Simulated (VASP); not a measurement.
Method: PBE GGA, VASP's PBE PAW potentials (set 64) (plane waves; VASP).

VASP ran on this input.

**KPOINTS**
```
Automatic mesh
0
Gamma
1 1 1
0 0 0
```

**POSCAR**
```
Cd32HTe32
1.0
 13.2498873621   0.0000000000   0.0000000000
  0.0000000000  13.2498873621   0.0000000000
  0.0000000000   0.0000000000  13.2498873621
Cd Te H
32 32 1
direct
  0.5000000000   0.0000000000   0.0000000000
  0.7500000000   0.2500000000   0.0000000000
  0.7500000000   0.0000000000   0.2500000000
  0.0000000000   0.0000000000   0.0000000000
  0.2500000000   0.2500000000   0.0000000000
  0.5000000000   0.5000000000   0.0000000000
  0.7500000000   0.7500000000   0.0000000000
  0.2500000000   0.0000000000   0.2500000000
  0.5015620000   0.2537940000   0.2510550000
  0.7500000000   0.5000000000   0.2500000000
  0.5000000000   0.0000000000   0.5000000000
  0.7500000000   0.2500000000   0.5000000000
  0.7500000000   0.0000000000   0.7500000000
  0.0000000000   0.5000000000   0.0000000000
  0.2500000000   0.7500000000   0.0000000000
  0.0000000000   0.2500000000   0.2500000000
  0.2496870000   0.5003380000   0.2505910000
  0.5000000000   0.7500000000   0.2500000000
  0.0000000000   0.0000000000   0.5000000000
  0.2463160000   0.2470020000   0.4980350000
  0.4983860000   0.5003070000   0.4970230000
  0.7500000000   0.7500000000   0.5000000000
  0.2500000000   0.0000000000   0.7500000000
  0.5000000000   0.2500000000   0.7500000000
  0.7500000000   0.5000000000   0.7500000000
  0.0000000000   0.7500000000   0.2500000000
  0.0000000000   0.5000000000   0.5000000000
  0.2500000000   0.7500000000   0.5000000000
  0.0000000000   0.2500000000   0.7500000000
  0.2500000000   0.5000000000   0.7500000000
  0.5000000000   0.7500000000   0.7500000000
  0.0000000000   0.7500000000   0.7500000000
  0.6250000000   0.1250000000   0.1250000000
  0.8750000000   0.3750000000   0.1250000000
  0.8750000000   0.1250000000   0.3750000000
  0.1250000000   0.1250000000   0.1250000000
  0.3750000000   0.3750000000   0.1250000000
  0.6250000000   0.6250000000   0.1250000000
  0.8750000000   0.8750000000   0.1250000000
  0.3750000000   0.1250000000   0.3750000000
  0.6250000000   0.3750000000   0.3750000000
  0.8750000000   0.6250000000   0.3750000000
  0.6250000000   0.1250000000   0.6250000000
  0.8750000000   0.3750000000   0.6250000000
  0.8750000000   0.1250000000   0.8750000000
  0.1250000000   0.6250000000   0.1250000000
  0.3750000000   0.8750000000   0.1250000000
  0.1250000000   0.3750000000   0.3750000000
  0.3750000000   0.6250000000   0.3750000000
  0.6250000000   0.8750000000   0.3750000000
  0.1250000000   0.1250000000   0.6250000000
  0.3750000000   0.3750000000   0.6250000000
  0.6250000000   0.6250000000   0.6250000000
  0.8750000000   0.8750000000   0.6250000000
  0.3750000000   0.1250000000   0.8750000000
  0.6250000000   0.3750000000   0.8750000000
  0.8750000000   0.6250000000   0.8750000000
  0.1250000000   0.8750000000   0.3750000000
  0.1250000000   0.6250000000   0.6250000000
  0.3750000000   0.8750000000   0.6250000000
  0.1250000000   0.3750000000   0.8750000000
  0.3750000000   0.6250000000   0.8750000000
  0.6250000000   0.8750000000   0.8750000000
  0.1250000000   0.8750000000   0.8750000000
  0.3733200000   0.3736090000   0.3770550000
```

### INCAR
```
NELECT = 575.0
NELMIN = 4
GGA = PE   # PBE
ISPIN = 2
LORBIT = 10
IBRION = 2   # conjugate gradients
NSW = 60   # most ionic steps
ALGO = Fast
SYSTEM = Cd32HTe32
NELM = 100   # most electronic steps
ISMEAR = 0   # Gaussian
ENCUT = 400   # plane-wave cut-off (eV)
PREC = Normal
EDIFFG = -0.03
ISIF = 2
LASPH = T
LCHARG = F
EDIFF = 1E-5   # SCF stop (eV)
SIGMA = 0.05
LWAVE = F
LMAXMIX = 4   # l cut-off of mixed one-centre charges
MAGMOM = 65*0.0154
NUPDOWN = 1
LREAL = Auto
ISYM = 0
```

POTCAR, in this order: Cd Te H (PBE.64 set). Program: vasp_gam.

The resulting files:

### OSZICAR
```
       N       E                     dE             d eps       ncg     rms          rms(c)
DAV:   1     0.470414357727E+04    0.47041E+04   -0.24497E+05  1400   0.126E+03
DAV:   2     0.228003526985E+03   -0.44761E+04   -0.42843E+04  1556   0.350E+02
DAV:   3    -0.154751079897E+03   -0.38275E+03   -0.37740E+03  1556   0.103E+02
DAV:   4    -0.163813407173E+03   -0.90623E+01   -0.90235E+01  1528   0.143E+01
DAV:   5    -0.164072345294E+03   -0.25894E+00   -0.25887E+00  1584   0.224E+00    0.280E+01
RMM:   6    -0.157470876492E+03    0.66015E+01   -0.17374E+01  1384   0.661E+00    0.236E+01
RMM:   7    -0.157211316759E+03    0.25956E+00   -0.59452E+00  1386   0.250E+00    0.131E+01
RMM:   8    -0.156502488269E+03    0.70883E+00   -0.23304E+00  1387   0.157E+00    0.239E+00
RMM:   9    -0.156469058261E+03    0.33430E-01   -0.27123E-01  1385   0.884E-01    0.273E+00
RMM:  10    -0.156525297209E+03   -0.56239E-01   -0.10720E-01  1391   0.290E-01    0.205E+00
RMM:  11    -0.156683012624E+03   -0.15772E+00   -0.91432E-02  1408   0.215E-01    0.139E+00
RMM:  12    -0.156752158932E+03   -0.69146E-01   -0.21790E-01  1481   0.332E-01    0.143E+00
RMM:  13    -0.156742477419E+03    0.96815E-02   -0.66419E-02  1410   0.172E-01    0.856E-01
RMM:  14    -0.156722621531E+03    0.19856E-01   -0.36345E-02  1447   0.136E-01    0.340E-01
RMM:  15    -0.156719741685E+03    0.28798E-02   -0.31008E-03  1401   0.523E-02    0.225E-01
RMM:  16    -0.156717539160E+03    0.22025E-02   -0.28262E-03  1409   0.410E-02    0.104E-01
RMM:  17    -0.156717280418E+03    0.25874E-03   -0.19761E-03  1406   0.343E-02    0.438E-02
RMM:  18    -0.156717225937E+03    0.54481E-04   -0.28466E-04  1162   0.149E-02    0.264E-02
RMM:  19    -0.156717205890E+03    0.20047E-04   -0.12958E-04  1040   0.913E-03    0.732E-03
RMM:  20    -0.156717207657E+03   -0.17672E-05   -0.12162E-05   845   0.406E-03
   1 F= -.15671721E+03 E0= -.15667866E+03  d E =-.156717E+03  mag=     1.0000
       N       E                     dE             d eps       ncg     rms          rms(c)
DAV:   1    -0.156725137980E+03   -0.79321E-02   -0.37698E+00  1462   0.297E+00    0.382E-01
RMM:   2    -0.156727292066E+03   -0.21541E-02   -0.26058E-02  1384   0.276E-01    0.878E-02
RMM:   3    -0.156727635138E+03   -0.34307E-03   -0.36650E-03  1384   0.104E-01    0.652E-02
RMM:   4    -0.156727659643E+03   -0.24505E-04   -0.53580E-04  1378   0.397E-02    0.525E-02
RMM:   5    -0.156727659868E+03   -0.22500E-06   -0.14222E-04  1313   0.195E-02    0.187E-02
RMM:   6    -0.156727663448E+03   -0.35794E-05   -0.26718E-05   893   0.776E-03
   2 F= -.15672766E+03 E0= -.15668911E+03  d E =-.104558E-01  mag=     1.0000
       N       E                     dE             d eps       ncg     rms          rms(c)
DAV:   1    -0.156730084445E+03   -0.24246E-02   -0.79852E+00  1424   0.434E+00    0.549E-01
RMM:   2    -0.156734601367E+03   -0.45169E-02   -0.54802E-02  1384   0.405E-01    0.125E-01
RMM:   3    -0.156735321155E+03   -0.71979E-03   -0.76831E-03  1384   0.153E-01    0.963E-02
RMM:   4    -0.156735374845E+03   -0.53690E-04   -0.11310E-03  1391   0.585E-02    0.796E-02
RMM:   5    -0.156735372070E+03    0.27752E-05   -0.28476E-04  1369   0.285E-02    0.270E-02
RMM:   6    -0.156735380264E+03   -0.81943E-05   -0.56683E-05  1034   0.117E-02
   3 F= -.15673538E+03 E0= -.15669682E+03  d E =-.181726E-01  mag=     1.0000
       N       E                     dE             d eps       ncg     rms          rms(c)
DAV:   1    -0.156735371716E+03    0.35315E-06   -0.94394E-01  1472   0.151E+00    0.185E-01
RMM:   2    -0.156735906299E+03   -0.53458E-03   -0.64951E-03  1384   0.139E-01    0.422E-02
RMM:   3    -0.156735992620E+03   -0.86321E-04   -0.90975E-04  1379   0.526E-02    0.349E-02
RMM:   4    -0.156735998585E+03   -0.59647E-05   -0.13164E-04  1348   0.201E-02    0.273E-02
RMM:   5    -0.156735999203E+03   -0.61867E-06   -0.35826E-05   917   0.993E-03
   4 F= -.15673600E+03 E0= -.15669744E+03  d E =-.187915E-01  mag=     1.0000
       N       E                     dE             d eps       ncg     rms          rms(c)
DAV:   1    -0.156737250382E+03   -0.12518E-02   -0.12298E+00  1424   0.174E+00    0.161E-01
RMM:   2    -0.156737832020E+03   -0.58164E-03   -0.68526E-03  1384   0.150E-01    0.419E-02
RMM:   3    -0.156737923015E+03   -0.90996E-04   -0.96546E-04  1384   0.565E-02    0.342E-02
RMM:   4    -0.156737925062E+03   -0.20466E-05   -0.13423E-04  1381   0.211E-02    0.250E-02
RMM:   5    -0.156737925455E+03   -0.39289E-06   -0.34930E-05   925   0.104E-02
   5 F= -.15673793E+03 E0= -.15669936E+03  d E =-.192625E-02  mag=     1.0000
       N       E                     dE             d eps       ncg     rms          rms(c)
DAV:   1    -0.156738611727E+03   -0.68667E-03   -0.66181E-01  1456   0.128E+00    0.115E-01
RMM:   2    -0.156738925981E+03   -0.31425E-03   -0.37230E-03  1384   0.110E-01    0.313E-02
RMM:   3    -0.156738976471E+03   -0.50490E-04   -0.53023E-04  1384   0.418E-02    0.269E-02
RMM:   4    -0.156738977563E+03   -0.10919E-05   -0.74365E-05  1275   0.157E-02
   6 F= -.15673898E+03 E0= -.15670041E+03  d E =-.297836E-02  mag=     1.0000
       N       E                     dE             d eps       ncg     rms          rms(c)
DAV:   1    -0.156738632223E+03    0.34425E-03   -0.26508E+00  1424   0.255E+00    0.231E-01
RMM:   2    -0.156739885990E+03   -0.12538E-02   -0.14731E-02  1384   0.219E-01    0.625E-02
RMM:   3    -0.156740081126E+03   -0.19514E-03   -0.20641E-03  1384   0.824E-02    0.530E-02
RMM:   4    -0.156740085077E+03   -0.39513E-05   -0.28683E-04  1384   0.309E-02    0.387E-02
RMM:   5    -0.156740086192E+03   -0.11148E-05   -0.76809E-05  1292   0.154E-02
   7 F= -.15674009E+03 E0= -.15670152E+03  d E =-.408699E-02  mag=     1.0000
       N       E                     dE             d eps       ncg     rms          rms(c)
DAV:   1    -0.156740717848E+03   -0.63277E-03   -0.98080E-01  1424   0.159E+00    0.152E-01
RMM:   2    -0.156741340390E+03   -0.62254E-03   -0.69567E-03  1384   0.147E-01    0.417E-02
RMM:   3    -0.156741431452E+03   -0.91061E-04   -0.94329E-04  1384   0.554E-02    0.408E-02
RMM:   4    -0.156741436568E+03   -0.51157E-05   -0.14111E-04  1391   0.212E-02    0.317E-02
RMM:   5    -0.156741437433E+03   -0.86515E-06   -0.37771E-05   948   0.104E-02
   8 F= -.15674144E+03 E0= -.15670287E+03  d E =-.135124E-02  mag=     1.0000
       N       E                     dE             d eps       ncg     rms          rms(c)
DAV:   1    -0.156741746437E+03   -0.30987E-03   -0.31688E-01  1464   0.903E-01    0.864E-02
RMM:   2    -0.156741947618E+03   -0.20118E-03   -0.22712E-03  1384   0.837E-02    0.246E-02
RMM:   3    -0.156741978134E+03   -0.30516E-04   -0.31283E-04  1384   0.319E-02    0.240E-02
RMM:   4    -0.156741979991E+03   -0.18571E-05   -0.47152E-05  1022   0.122E-02
   9 F= -.15674198E+03 E0= -.15670342E+03  d E =-.189380E-02  mag=     1.0000
```

File OUTCAR:
```
------------------------ aborting loop because EDIFF is reached ----------------------------------------
  FORCE on cell =-STRESS in cart. coord.  units (eV):
  Direction    XX          YY          ZZ          XY          YZ          ZX
  --------------------------------------------------------------------------------------
  Total      -18.2245116    -18.2577206    -18.2365675      0.0393562      0.0169559      0.0354691
  in kB      -12.5524911    -12.5753644    -12.5607949      0.0271074      0.0116787      0.0244300
  external PRESSURE =     -12.5628835 kB  Pullay stress =       0.0000000 kB
  volume of cell :     2326.14
      direct lattice vectors                 reciprocal lattice vectors
    13.249887362  0.000000000  0.000000000     0.075472340  0.000000000  0.000000000
     0.000000000 13.249887362  0.000000000     0.000000000  0.075472340  0.000000000
     0.000000000  0.000000000 13.249887362     0.000000000  0.000000000  0.075472340
  FREE ENERGIE OF THE ION-ELECTRON SYSTEM (eV)
  ---------------------------------------------------
  free  energy   TOTEN  =      -156.7419799912 eV

  energy  without entropy=     -156.6648500368  energy(sigma->0) =     -156.70341501

 total charge

# of ion       s       p       d       tot
------------------------------------------
    1        0.451   0.281   9.528  10.261
    2        0.451   0.281   9.528  10.261
    3        0.451   0.281   9.528  10.261
    4        0.452   0.281   9.528  10.261
    5        0.452   0.282   9.528  10.262
    6        0.452   0.282   9.528  10.263
    7        0.452   0.281   9.528  10.261
    8        0.452   0.282   9.528  10.262
    9        0.447   0.281   9.529  10.257
   10        0.452   0.282   9.528  10.262
   11        0.452   0.282   9.528  10.262
   12        0.452   0.282   9.528  10.262
   13        0.452   0.281   9.528  10.261
   14        0.451   0.281   9.528  10.261
   15        0.451   0.281   9.528  10.261
   16        0.452   0.282   9.528  10.262
   17        0.447   0.280   9.529  10.256
   18        0.452   0.282   9.528  10.262
   19        0.451   0.281   9.528  10.261
   20        0.447   0.282   9.529  10.257
   21        0.447   0.281   9.529  10.257
   22        0.451   0.281   9.528  10.261
   23        0.451   0.281   9.528  10.260
   24        0.452   0.282   9.528  10.262
   25        0.451   0.281   9.528  10.261
   26        0.451   0.281   9.528  10.261
   27        0.452   0.282   9.528  10.263
   28        0.452   0.282   9.528  10.262
   29        0.451   0.281   9.528  10.260
   30        0.452   0.282   9.528  10.262
   31        0.451   0.281   9.528  10.261
   32        0.452   0.281   9.528  10.261
   33        1.349   2.025   0.017   3.391
   34        1.349   2.028   0.017   3.393
   35        1.349   2.028   0.017   3.393
   36        1.348   2.028   0.017   3.393
   37        1.350   2.024   0.017   3.391
   38        1.348   2.028   0.017   3.393
   39        1.349   2.027   0.017   3.392
   40        1.351   2.023   0.017   3.391
   41        1.350   2.024   0.017   3.392
   42        1.349   2.028   0.017   3.394
   43        1.348   2.028   0.017   3.393
   44        1.349   2.028   0.017   3.393
   45        1.349   2.027   0.017   3.393
   46        1.349   2.025   0.017   3.390
   47        1.349   2.028   0.017   3.393
   48        1.351   2.023   0.017   3.391
   49        1.350   2.024   0.017   3.391
   50        1.349   2.028   0.017   3.393
   51        1.349   2.024   0.016   3.390
   52        1.351   2.024   0.017   3.392
   53        1.349   2.026   0.017   3.391
   54        1.349   2.027   0.017   3.393
   55        1.349   2.028   0.017   3.393
   56        1.349   2.027   0.017   3.393
   57        1.349   2.027   0.017   3.392
   58        1.349   2.028   0.017   3.393
   59        1.348   2.028   0.017   3.393
   60        1.349   2.028   0.017   3.393
   61        1.349   2.028   0.017   3.393
   62        1.349   2.027   0.017   3.393
   63        1.349   2.027   0.017   3.392
   64        1.349   2.027   0.017   3.393
   65        0.388   0.002   0.000   0.390
--------------------------------------------------
tot         57.992  73.856 305.446 437.295

 magnetization (x)

# of ion       s       p       d       tot
------------------------------------------
    1        0.000   0.000  -0.000   0.001
    2        0.000   0.000  -0.000   0.001
    3        0.000   0.000  -0.000   0.001
    4        0.001   0.000  -0.000   0.001
    5        0.001   0.001   0.000   0.002
    6        0.001   0.001   0.000   0.002
    7        0.001   0.000  -0.000   0.001
    8        0.001   0.001   0.000   0.002
    9       -0.001  -0.002   0.004   0.001
   10        0.001   0.001   0.000   0.002
   11        0.001   0.001   0.000   0.002
   12        0.001   0.001   0.000   0.002
   13        0.001   0.000  -0.000   0.001
   14        0.000   0.000  -0.000   0.001
   15        0.000   0.000  -0.000   0.001
   16        0.001   0.001   0.000   0.002
...
```
(Selected blocks of OUTCAR.)

CONTCAR:
```
Cd32HTe32
   1.00000000000000
    13.2498873621000008    0.0000000000000000    0.0000000000000000
     0.0000000000000000   13.2498873621000008    0.0000000000000000
     0.0000000000000000    0.0000000000000000   13.2498873621000008
  Cd              Te              H
    32    32     1
Direct
     0.5001237545962337    0.0002793427730625    0.0001858805779850
     0.7497542046200706    0.2497850731725065    0.0001651508246199
     0.7497547320384788    0.0002115038903999    0.2498574597069230
     0.9999993878766765    0.0000023766009165    0.0000066363046000
     0.2497732295430350    0.2496733090590878    0.9996788775435990
     0.5001570305668582    0.5002394497700277    0.9996208683881024
     0.7500133119135761    0.7500122889050442    0.9999792384323172
     0.2500553059171538    0.9997877898614270    0.2498191141282937
     0.4993500309968891    0.2522738640322300    0.2513714610268615
     0.7505385501693858    0.5005322864482188    0.2496618439908997
     0.5000753700816057    0.9998086389370512    0.5000806433426023
     0.7504232712671293    0.2496102275356774    0.5004806332261781
     0.7499975935806359    0.9999962992770398    0.7500220405746271
     0.0000266394111785    0.4999363977188895    0.9999788481878034
     0.2500424269833772    0.7499245862285766    0.0000261677224999
     0.9994797151901686    0.2497436858180444    0.2495914911871531
     0.2508328455845634    0.4990155583208867    0.2509533155761957
     0.5004407679967214    0.7505049438173066    0.2496421285033296
     0.9997934563328440    0.9997783728309786    0.4998524644560293
     0.2502833279277399    0.2501854594548437    0.4983373199100392
     0.4980108688675786    0.4988720249675503    0.4986124354998381
     0.7497180824192179    0.7497554563373119    0.5001765882788527
     0.2503014760822428    0.9998186318271177    0.7502126308661067
     0.4997599213414908    0.2503480478265029    0.7498145927177846
     0.7496294355694123    0.5002157663375609    0.7497349016176692
     0.0000617855886351    0.7500105497421146    0.2500271436093569
     0.9995340348722395    0.5004420334686140    0.5004205326256003
     0.2495757309305575    0.7504733901632907    0.5004451838319578
     0.9998582642526623    0.2502423391712623    0.7502410258513488
     0.2503111787805847    0.4997266628756097    0.7498500096082704
     0.5002738089640308    0.7497002100376339    0.7497496876015703
     0.0000192149714680    0.7500037938143579    0.7500196956293521
     0.6243340705392376    0.1257822662382078    0.1256577754366608
     0.8749335087342367    0.3749535005665114    0.1247097214665550
     0.8749785531502456    0.1248686569654068    0.3749010523173610
     0.1250367504190950    0.1249723774705389    0.1250261403132068
     0.3749861615126821    0.3751790028691289    0.1239997008356103
     0.6250000374213391    0.6250199844188649    0.1248982206846958
     0.8749376531893382    0.8750521525957053    0.1250214516649561
     0.3753018143111425    0.1242963554925556    0.3746092437969276
     0.6264202614008151    0.3754298689661266    0.3753462470313996
     0.8750606269420185    0.6252881679966873    0.3750837911622049
     0.6248555314863306    0.1250156832044154    0.6250935884673803
     0.8749992443317798    0.3751259001182257    0.6252162768387008
     0.8748956872973186    0.1250020287179524    0.8750784704140592
     0.1253122428169891    0.6246384319675433    0.1253126933400953
     0.3750131889918683    0.8750728020788640    0.1247790867207231
     0.1236452173634858    0.3750414542012317    0.3748906772475287
     0.3747174948183603    0.6263246945326663    0.3747387423655135
     0.6251376464026562    0.8750649305355370    0.3750486014433765
     0.1251845070617887    0.1251570400020838    0.6247448119532075
     0.3742155924229634    0.3743349974858909    0.6250137406689420
     0.6239655445482697    0.6240382151974352    0.6240611476114949
     0.8748530700551808    0.8748617454658737    0.6250102337515845
     0.3751348328218698    0.1250875934189792    0.8749396227425177
     0.6249504852703699    0.3749768407377391    0.8748357319353225
     0.8749135253323327    0.6249748205909937    0.8749040312084188
     0.1249453732733117    0.8751449536141854    0.3748808479448399
     0.1250749235438399    0.6249365610914149    0.6251276006878560
     0.3751216390741646    0.8750119482496160    0.6250790696560214
     0.1250982565613423    0.3750826608375619    0.8749553234577593
     0.3750075576923084    0.6249727233561911    0.8747496813051389
     0.6249433474296906    0.8750094878292822    0.8749945401994930
     0.1249998596250628    0.8749510730490331    0.8750375531652210
     0.3733280389241218    0.3734707191164105    0.3773975708168603
```

The cell is charged, with a uniform compensating background. The supercell is sampled at Γ alone, which is coarse: total energies, pressure and levels can be off, energies of defects by several tenths of an eV.

The cell is a supercell with a defect, built from CdTe (zinc blende): H_i, charge +2. That is the charge of the whole cell, not of hydrogen, which has only one electron to lose. Here hydrogen keeps a spin-polarised electron (moment 0.304 μB on H), and the missing electrons are holes in the host's valence band, so this is no true +2 state of the defect. Only one interstitial site, between four Cd atoms, was relaxed; other sites may be lower in energy.
